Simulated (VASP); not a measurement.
VASP runs on Mn3As (space group Fm-3m) share one base input (PBE GGA, plane waves, VASP's PBE PAW potentials (set 64)) and change the settings named in each case.

KPOINTS:
```
Automatic mesh
0
Gamma
5 5 5
0 0 0
```

**INCAR**
```
ALGO = Normal
EDIFF = 1E-6
ENCUT = 300
GGA = PE
ISIF = 2
ISMEAR = 0
ISPIN = 2
LASPH = T
LCHARG = F
LMAXMIX = 4
LORBIT = 11
LREAL = F
LWAVE = F
MAGMOM = 0.0 3*4.0
NELM = 100
PREC = Accurate
SIGMA = 0.2
SYSTEM = Mn3As
```

### POSCAR
```
Mn3As
4.2929560
  0.0000000000   0.7071067116   0.7071067116
  0.7071067116   0.0000000000   0.7071067116
  0.7071067116   0.7071067116   0.0000000000
As Mn
1 3
Cartesian
  0.0000000000   0.0000000000   0.0000000000
  0.7071067116   0.7071067116   0.7071067116
  0.3535533558   0.3535533558   0.3535533558
  1.0606600673   1.0606600673   1.0606600673
```

POTCAR, in this order: As Mn_pv (PBE.64 set). Program: vasp_std.

```tsv
change	E(σ→0) (eV/atom)	pressure (GPa)	−TS (eV)
base run	-7.7108	-11.23	-0.0965
GGA = PS	[?]	[?]	[?]
GGA_COMPAT = .FALSE., ISPIN removed, LNONCOLLINEAR = .TRUE., LSORBIT = .TRUE., MAGMOM = 0.0 0.0 0.0 0.0 0.0 4.0 0.0 0.0 4.0 0.0 0.0 4.0, program vasp_ncl	-7.7245	-11.28	-0.0966
KPOINTS 2×2×2 Γ-centred mesh	[?]	[?]	[?]
```

**Question.** Some entries are withheld; supply them.

**Answer.** 
- GGA = PS, E(σ→0) (eV/atom): -8.2730
- GGA = PS, pressure (GPa): -17.67
- GGA = PS, −TS (eV): -0.0973
- KPOINTS 2×2×2 Γ-centred mesh, E(σ→0) (eV/atom): -7.7042
- KPOINTS 2×2×2 Γ-centred mesh, pressure (GPa): -11.55
- KPOINTS 2×2×2 Γ-centred mesh, −TS (eV): -0.0895

Energies of different potentials or functionals have different zeros.  The moments were started parallel, and other spin orders were not tried in this run.

The structure was generated: Mn3As was put into an ordered model structure, which need not be its known phase. The cell was not relaxed at this level.
